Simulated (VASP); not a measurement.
# Mg2C: band edges, masses and strain, part 3 of 7

Wanted: where the band edges of Mg2C lie, how heavy the carriers are and how strain moves the gap. The cell is generated by rule, not measured, and may not be a known phase.

VASP 6.6.1, plane waves and PAW; the level of theory is named at each step.

So far, least gap on mesh and path (eV): step 3 (bands on a dense mesh) 0.732.

### Step 5. Dielectric tensor, Born charges and zone-centre modes (continued)

Level of this step: PBE; plane waves and PAW (C, Mg); invented cell (VASP).

From OUTCAR (step 5):

```text
   k-points           NKPTS =    104   k-points in BZ     NKDIM =    104   number of bands    NBANDS=     10

   NELECT =       8.0000    total number of electrons

  Total        4.1239832      4.1239832      4.1239832      0.0000000      0.0000000      0.0000000
  in kB      189.3338240    189.3338240    189.3338240      0.0000000      0.0000000      0.0000000
  external PRESSURE =     189.3338240 kB  Pullay stress =       0.0000000 kB

 POSITION                                       TOTAL-FORCE (eV/Angst)
 -----------------------------------------------------------------------------------
      0.00000      0.00000      0.00000         0.000000     -0.000000     -0.000000
      1.29686      1.29686      1.29686         0.000000      0.000000      0.000000
      3.89058      3.89058      3.89058        -0.000000     -0.000000     -0.000000
 -----------------------------------------------------------------------------------
    total drift:                               -0.000000     -0.000000      0.000000

 MACROSCOPIC STATIC DIELECTRIC TENSOR (including local field effects in DFT)
 ------------------------------------------------------
           7.827258    -0.000000     0.000000
          -0.000000     7.827258     0.000000
          -0.000000    -0.000000     7.827258
 ------------------------------------------------------

 PIEZOELECTRIC TENSOR (including local field effects)  for field in x, y, z        (C/m^2)
          XX          YY          ZZ          XY          YZ          ZX
  --------------------------------------------------------------------------------
  x     0.00000     0.00000     0.00000     0.00000     0.00000     0.00000
  y     0.00000     0.00000     0.00000     0.00000     0.00000     0.00000
  z     0.00000     0.00000     0.00000     0.00000     0.00000     0.00000

 BORN EFFECTIVE CHARGES (including local field effects) (in |e|, cummulative output)
 ---------------------------------------------------------------------------------
 ion    1
    1    -3.10492     0.00000    -0.00000
    2     0.00000    -3.10492    -0.00000
    3    -0.00000     0.00000    -3.10492
 ion    2
    1     1.55246    -0.00000     0.00000
    2     0.00000     1.55246     0.00000
    3     0.00000     0.00000     1.55246
 ion    3
    1     1.55246    -0.00000    -0.00000
    2     0.00000     1.55246     0.00000
    3     0.00000     0.00000     1.55246

 Eigenvectors and eigenvalues of the dynamical matrix
 ----------------------------------------------------

   1 f  =   15.595160 THz    97.987282 2PiTHz  520.198554 cm-1    64.496372 meV
             X         Y         Z           dx          dy          dz
      0.000000  0.000000  0.000000     0.445998    0.776518   -0.000512
      1.296860  1.296860  1.296860    -0.156750   -0.272915    0.000180
      3.890580  3.890580  3.890580    -0.156750   -0.272915    0.000180

   2 f  =   15.595160 THz    97.987282 2PiTHz  520.198554 cm-1    64.496372 meV
             X         Y         Z           dx          dy          dz
      0.000000  0.000000  0.000000     0.776518   -0.445998   -0.000042
      1.296860  1.296860  1.296860    -0.272915    0.156750    0.000015
      3.890580  3.890580  3.890580    -0.272915    0.156750    0.000015

   3 f  =   15.595160 THz    97.987282 2PiTHz  520.198554 cm-1    64.496372 meV
             X         Y         Z           dx          dy          dz
      0.000000  0.000000  0.000000     0.000292    0.000423    0.895485
      1.296860  1.296860  1.296860    -0.000103   -0.000149   -0.314727
      3.890580  3.890580  3.890580    -0.000103   -0.000149   -0.314727

   4 f  =   13.104375 THz    82.337217 2PiTHz  437.114900 cm-1    54.195316 meV
             X         Y         Z           dx          dy          dz
      0.000000  0.000000  0.000000    -0.000000   -0.000000   -0.000000
      1.296860  1.296860  1.296860    -0.480950    0.518350   -0.000005
      3.890580  3.890580  3.890580     0.480950   -0.518350    0.000005

   5 f  =   13.104375 THz    82.337217 2PiTHz  437.114900 cm-1    54.195316 meV
             X         Y         Z           dx          dy          dz
      0.000000  0.000000  0.000000     0.000000   -0.000000   -0.000000
      1.296860  1.296860  1.296860     0.000003   -0.000004   -0.707107
      3.890580  3.890580  3.890580    -0.000003    0.000004    0.707107

   6 f  =   13.104375 THz    82.337217 2PiTHz  437.114900 cm-1    54.195316 meV
             X         Y         Z           dx          dy          dz
      0.000000  0.000000  0.000000     0.000000    0.000000    0.000000
      1.296860  1.296860  1.296860     0.518350    0.480950   -0.000001
      3.890580  3.890580  3.890580    -0.518350   -0.480950    0.000001

   7 f/i=    0.000522 THz     0.003277 2PiTHz    0.017398 cm-1     0.002157 meV
             X         Y         Z           dx          dy          dz
      0.000000  0.000000  0.000000    -0.395932   -0.126327   -0.159328
      1.296860  1.296860  1.296860    -0.563268   -0.179718   -0.226666
      3.890580  3.890580  3.890580    -0.563268   -0.179718   -0.226666

   8 f/i=    0.000522 THz     0.003277 2PiTHz    0.017398 cm-1     0.002157 meV
             X         Y         Z           dx          dy          dz
      0.000000  0.000000  0.000000     0.162027    0.014696   -0.414291
      1.296860  1.296860  1.296860     0.230506    0.020908   -0.589387
      3.890580  3.890580  3.890580     0.230506    0.020908   -0.589387

   9 f/i=    0.000522 THz     0.003277 2PiTHz    0.017398 cm-1     0.002157 meV
             X         Y         Z           dx          dy          dz
      0.000000  0.000000  0.000000     0.122846   -0.426534    0.032914
      1.296860  1.296860  1.296860     0.174766   -0.606804    0.046824
      3.890580  3.890580  3.890580     0.174766   -0.606804    0.046824

 MACROSCOPIC STATIC DIELECTRIC TENSOR IONIC CONTRIBUTION
 ------------------------------------------------------
           5.215771     0.000000    -0.000000
           0.000000     5.215771    -0.000000
          -0.000000    -0.000000     5.215771
 ------------------------------------------------------

 ELASTIC MODULI CONTR FROM IONIC RELAXATION (kBar)
 Direction    XX          YY          ZZ          XY          YZ          ZX
 --------------------------------------------------------------------------------
 XX          -0.0000     -0.0000     -0.0000     -0.0000     -0.0000     -0.0000
 YY          -0.0000     -0.0000     -0.0000     -0.0000      0.0000      0.0000
 ZZ          -0.0000     -0.0000     -0.0000      0.0000      0.0000     -0.0000
 XY          -0.0000     -0.0000      0.0000    -13.4697     -0.0000      0.0000
 YZ          -0.0000      0.0000      0.0000     -0.0000    -13.4697     -0.0000
 ZX          -0.0000      0.0000     -0.0000      0.0000     -0.0000    -13.4697
 --------------------------------------------------------------------------------

 PIEZOELECTRIC TENSOR IONIC CONTR  for field in x, y, z        (C/m^2)
          XX          YY          ZZ          XY          YZ          ZX
  --------------------------------------------------------------------------------
  x     0.00000     0.00000     0.00000     0.00000    -0.00000    -0.00000
  y     0.00000    -0.00000     0.00000    -0.00000     0.00000     0.00000
  z     0.00000     0.00000     0.00000    -0.00000    -0.00000     0.00000

[... 7 parts as in an earlier step ...]

[... 3 further parts left out ...]
```

Energies printed during the response cycles are not total energies of the cell.

This step gave:

```
irreducible k-points      : 104
pressure of the cell      : 18.93 GPa
largest force of the cell : 0 eV/Å
gap on the k-mesh         : 0.7323 eV
```

Electronic dielectric tensor with local fields:

```
7.83 0.00 0.00
0.00 7.83 0.00
0.00 0.00 7.83
```

Ionic part of the static dielectric tensor:

```
5.22 0.00 0.00
0.00 5.22 0.00
0.00 0.00 5.22
```

Born effective charge (e), principal values of the symmetric part by kind of site:

```
atom  atoms with these values    low  middle   high   mean
  C1                        1  -3.10   -3.10  -3.10  -3.10
 Mg2                        2   1.55    1.55   1.55   1.55
```

In full for Mg2:

```
1.55 0.00 0.00
0.00 1.55 0.00
0.00 0.00 1.55
```

Infrared lines, with heights relative to the strongest:

```
position (cm⁻¹)  lines merged  squared mode dipole, relative
            437             3                            0.0
            520             3                            100
```

Transverse limit, no LO-TO splitting. The modes at Γ (shares of kinetic energy by element, %):

```
mode  frequency (cm⁻¹)  symmetry      IR  C %  Mg %
   1               0.0  acoustic  1.1e-9   20    80
   2               0.0  acoustic  1.1e-9   20    80
   3               0.0  acoustic  1.1e-9   20    80
   4             437.1       T2g       0    0   100
   5             437.1       T2g       0    0   100
   6             437.1       T2g       0    0   100
   7             520.2       T1u     1.0   80    20
   8             520.2       T1u     1.0   80    20
   9             520.2       T1u     1.0   80    20
```

Displacements in mode 6 (437.1 cm⁻¹), the largest set to 1:
```
C1   0.00  0.00  0.00
Mg2 -0.93  1.00  0.00
Mg3  0.93 -1.00  0.00
```

Displacements in mode 8 (520.2 cm⁻¹), the largest set to 1:
```
C1   1.00 -0.57  0.00
Mg2 -0.25  0.14  0.00
Mg3 -0.25  0.14  0.00
```

### Step 6. Bands on the mesh of the strain series

The unstrained gap is taken on the mesh of the strained cells, so that mesh errors cancel.

Contents of INCAR:

```
SYSTEM = Mg2C
PREC = Accurate
ENCUT = 520
EDIFF = 1E-06
NELM = 100
ISMEAR = 0
SIGMA = 0.02
LREAL = .FALSE.
ALGO = Normal
GGA = PE
NBANDS = 17
LORBIT = 11
LWAVE = .FALSE.
LCHARG = .FALSE.
KPAR = 4
ISIF = 2
```

Contents of POSCAR:

```
Mg2C
1.0
    0.0000000000      2.5937200000      2.5937200000
    2.5937200000      0.0000000000      2.5937200000
    2.5937200000      2.5937200000      0.0000000000
C Mg
1 2
Direct
    0.0000000000      0.0000000000      0.0000000000
    0.2500000000      0.2500000000      0.2500000000
    0.7500000000      0.7500000000      0.7500000000
```

Contents of KPOINTS:

```
Automatic mesh
0
Gamma
10 10 10
0 0 0
```

Contents of KPOINTS_OPT:

```
Line mode
16
Line-mode
Reciprocal
  0.00000000   0.00000000   0.00000000 GAMMA
  0.50000000   0.00000000   0.50000000 X

  0.50000000   0.00000000   0.50000000 X
  0.50000000   0.25000000   0.75000000 W

  0.50000000   0.25000000   0.75000000 W
  0.37500000   0.37500000   0.75000000 K

  0.37500000   0.37500000   0.75000000 K
  0.00000000   0.00000000   0.00000000 GAMMA

  0.00000000   0.00000000   0.00000000 GAMMA
  0.50000000   0.50000000   0.50000000 L

  0.50000000   0.50000000   0.50000000 L
  0.62500000   0.25000000   0.62500000 U

  0.62500000   0.25000000   0.62500000 U
  0.50000000   0.25000000   0.75000000 W

  0.50000000   0.25000000   0.75000000 W
  0.50000000   0.50000000   0.50000000 L

  0.50000000   0.50000000   0.50000000 L
  0.37500000   0.37500000   0.75000000 K

  0.62500000   0.25000000   0.62500000 U
  0.50000000   0.00000000   0.50000000 X
```

PAW data sets: C and Mg (PBE family, release 64).

The run is started by

```console
$ mpirun -np 4 vasp_std
```

The log of the run:

```text
[... set-up lines as in an earlier step ...]
 entering main loop
       N       E                     dE             d eps       ncg     rms          rms(c)
DAV:   1     0.825768904241E+01    0.82577E+01   -0.31133E+03  1598   0.393E+02
DAV:   2    -0.129133251255E+02   -0.21171E+02   -0.19882E+02  2041   0.767E+01
DAV:   3    -0.138044324880E+02   -0.89111E+00   -0.88857E+00  2066   0.123E+01
DAV:   4    -0.138077050004E+02   -0.32725E-02   -0.32723E-02  2002   0.925E-01
DAV:   5    -0.138077213839E+02   -0.16383E-04   -0.16383E-04  2078   0.641E-02    0.747E+00
DAV:   6    -0.112111067342E+02    0.25966E+01   -0.11088E+01  1954   0.934E+00    0.198E+00
DAV:   7    -0.112117108900E+02   -0.60416E-03   -0.34128E-01  1871   0.250E+00    0.156E+00
DAV:   8    -0.111985537487E+02    0.13157E-01   -0.71145E-02  1732   0.134E+00    0.105E+00
DAV:   9    -0.111891688901E+02    0.93849E-02   -0.14194E-02  1821   0.472E-01    0.400E-01
DAV:  10    -0.111884173979E+02    0.75149E-03   -0.21748E-03  1996   0.189E-01    0.381E-02
DAV:  11    -0.111884134360E+02    0.39619E-05   -0.33851E-05  1969   0.265E-02    0.103E-02
DAV:  12    -0.111884119000E+02    0.15360E-05   -0.39293E-06  2149   0.784E-03    0.314E-03
DAV:  13    -0.111884116363E+02    0.26369E-06   -0.96206E-08   933   0.138E-03
   1 F= -.11188412E+02 E0= -.11188412E+02  d E =-.298816E-39
 Start KPOINTS_OPT (optional k-point list driver)
k-point batch [1-47\160]
       N       E                     dE             ncg
DAV:   1     0.102740966457E+04   -0.11583E+05     1598
DAV:   2     0.217122543284E+03   -0.81029E+03     2138
DAV:   3     0.186682576269E+03   -0.30440E+02     2026
DAV:   4     0.186565296361E+03   -0.11728E+00     2023
DAV:   5     0.186564570362E+03   -0.72600E-03     2116
DAV:   6     0.186564563189E+03   -0.71731E-05     1973
DAV:   7     0.186564563106E+03   -0.83442E-07     1824
[...]
k-point batch [142-160\160]
       N       E                     dE             ncg
DAV:   1     0.872908368388E+04   -0.56738E+04      646
DAV:   2     0.839780238029E+04   -0.33128E+03      844
DAV:   3     0.838777128753E+04   -0.10031E+02      851
DAV:   4     0.838773264348E+04   -0.38644E-01      811
DAV:   5     0.838773236137E+04   -0.28211E-03      843
DAV:   6     0.838773235829E+04   -0.30824E-05      795
DAV:   7     0.838773235825E+04   -0.34601E-07      698
```

Elapsed: 23 s, on 4 MPI ranks of AMD EPYC 7R43, shared host; peak memory 0.59 GiB; 89 s of CPU time.

Parts of OUTCAR (step 6):

```text
   k-points           NKPTS =     47   k-points in BZ     NKDIM =     47   number of bands    NBANDS=     17

   NELECT =       8.0000    total number of electrons

 E-fermi :   4.7345

 k-point     1 :       0.0000    0.0000    0.0000
  band No.  band energies     occupation
      1      -6.6778      2.00000
      2       4.5501      2.00000
      3       4.5501      2.00000
      4       4.5501      2.00000
      5       6.9351      0.00000
      6      12.0485      0.00000
      7      12.0485      0.00000
      8      12.0485      0.00000
      9      14.8132      0.00000
    ...

  Total        4.1236099      4.1236099      4.1236099      0.0000000      0.0000000      0.0000000
  in kB      189.3166828    189.3166828    189.3166828      0.0000000      0.0000000      0.0000000
  external PRESSURE =     189.3166828 kB  Pullay stress =       0.0000000 kB

 POSITION                                       TOTAL-FORCE (eV/Angst)
 -----------------------------------------------------------------------------------
      0.00000      0.00000      0.00000         0.000000      0.000000     -0.000000
      1.29686      1.29686      1.29686        -0.000000     -0.000000     -0.000000
      3.89058      3.89058      3.89058         0.000000      0.000000      0.000000
 -----------------------------------------------------------------------------------
    total drift:                               -0.000000     -0.000000      0.000000

  FREE ENERGIE OF THE ION-ELECTRON SYSTEM (eV)
  ---------------------------------------------------
  free  energy   TOTEN  =       -11.1884116363 eV

  energy  without entropy=      -11.1884116363  energy(sigma->0) =      -11.18841164

[... 11 parts as in an earlier step ...]

[... 5 further parts left out ...]
```

Numbers from this step:

```yaml
scf_cycles: 13
bands: 17
irreducible_k_points: 47
fermi_energy: 4.734 eV
least_gap_on_mesh_and_path: 0.7321 eV
valence_top_at_k: 0.075, 0.075, 0.15
```

The electronic bands at the labelled points (eV, zero at the valence-band top; v1 is the highest filled band, c1 the lowest empty one):

```
          point      v4     v3     v2     v1    c1    c2     c3     c4
              Γ  -11.24  -0.01  -0.01  -0.01  2.38  7.49   7.49   7.49
0.47 of the way  -10.40  -2.32  -0.83  -0.83  3.41  6.15   7.23   8.86
              X   -8.85  -4.25  -1.58  -1.58  0.73  4.92  10.37  10.46
0.53 of the way   -8.82  -3.94  -2.26  -2.22  2.10  6.02   8.64   9.70
              W   -8.80  -3.19  -3.19  -2.62  3.38  7.07   7.98   7.98
0.47 of the way   -8.83  -3.55  -3.22  -1.94  2.94  6.84   7.88   8.93
              K   -8.87  -3.70  -3.34  -1.24  2.31  6.57   8.94   9.45
0.47 of the way  -10.07  -3.28  -1.58  -0.21  4.95  5.74   7.15   7.53
              Γ  -11.24  -0.01  -0.01  -0.01  2.38  7.49   7.49   7.49
0.47 of the way  -10.60  -2.64  -0.20  -0.20  3.99  7.16   7.23   7.23
              L   -9.43  -5.08  -0.41  -0.41  4.49  6.14   6.14   6.43
0.47 of the way   -9.23  -4.71  -1.67  -0.72  3.95  5.86   7.05   8.17
              U   -8.87  -3.70  -3.34  -1.24  2.31  6.57   8.94   9.45
0.47 of the way   -8.84  -3.59  -3.25  -1.81  2.83  6.78   8.01   9.04
              W   -8.80  -3.19  -3.19  -2.62  3.38  7.07   7.98   7.98
0.53 of the way   -9.17  -4.58  -1.87  -0.97  4.00  5.66   7.63   8.20
              L   -9.43  -5.08  -0.41  -0.41  4.49  6.14   6.14   6.43
0.47 of the way   -9.23  -4.71  -1.67  -0.72  3.95  5.86   7.05   8.17
              K   -8.87  -3.70  -3.34  -1.24  2.31  6.57   8.94   9.45
      jump to U   -8.87  -3.70  -3.34  -1.24  2.31  6.57   8.94   9.45
0.47 of the way   -8.84  -4.09  -2.37  -1.48  1.41  5.51   9.92  10.02
              X   -8.85  -4.25  -1.58  -1.58  0.73  4.92  10.37  10.46
```

Of the projections kept (C, Mg), the largest for each band there; the rest of the weight can lie on other orbitals:

```
point      v4       v3      v2      v1       c1       c2       c3       c4
    Γ  C 0.69   C 0.85  C 0.85  C 0.85   C 0.74  Mg 1.00  Mg 1.00  Mg 1.00
    X  C 0.88  Mg 0.53  C 0.70  C 0.70  Mg 0.75  Mg 1.00   C 0.76   C 0.56
    W  C 0.88   C 0.53  C 0.53  C 0.57   C 0.73  Mg 0.73  Mg 0.61  Mg 0.61
    K  C 0.88  Mg 0.51  C 0.52  C 0.72  Mg 0.61  Mg 0.65  Mg 0.55   C 0.66
    Γ  C 0.69   C 0.85  C 0.85  C 0.85   C 0.74  Mg 1.00  Mg 1.00  Mg 1.00
    L  C 0.83  Mg 0.56  C 0.80  C 0.80  Mg 0.64  Mg 1.00  Mg 1.00   C 0.81
```

The electronic bands as a text plot (rows in eV, shown from -8.0 to 6.4 only):

```
    6.1 |   ++             ++           +++ +       +  +++ +  +
    5.5 |     ++   +         +                       ++  ++    +
    4.9 |       +++          +             +           + +      +
    4.3 |                   + +       +++++           + + +
    3.7 |  ++              +   +     +      +      +++     +
    3.1 | +  +       +++  +     +   +        +   ++         +
    2.5 |+    +     +   ++       +++          +++            +
    1.9 |                                                     +
    1.3 |      +   +                                           +
    0.7 |       +++                                             +
    0.1 |*                    ********
   -0.5 | ***              *** **  *  *******         *****
   -1.1 |  * ***        ***   * *   *      * ***     **   *****
   -1.7 |   *   ****   *     *              *   *   **     *   **
   -2.3 |          ** *     * **     *       *   * *           *
   -2.9 |    **      **    *          *          ****       * *
   -3.5 |      *    *******  *                ******         *
   -4.1 |       ****      ***          *     **     *       * ***
   -4.7 |                               *  **        ***  **
   -5.3 |                                **             **
   -5.9 |
   -6.5 |
   -7.1 |
   -7.7 |
         Γ       X    W  K        Γ      L     U  W     L   K|U X
```

On this path the gap is indirect, 0.73 eV, with the valence top between K and Γ and the conduction bottom at X. The least direct gap is 2.31 eV.

(Part 3 of 7 ends here.)

[Lines on the potential files, build, host, timing and source positions are cut from VASP's logs without a mark.]

[Logs are printed without paths, hosts, clocks, repeated set-up lines and the standing remarks that a program may print on its own settings, such as how far it seeks lower states.]

[Hosts, paths, dates, database ids (printed as entryN), source tags and the programs' standing remarks are cut or masked in the printed files.]

[In band tables of VASP the shares of atoms and orbitals are scaled to a sum of 1 inside the atoms' spheres.]
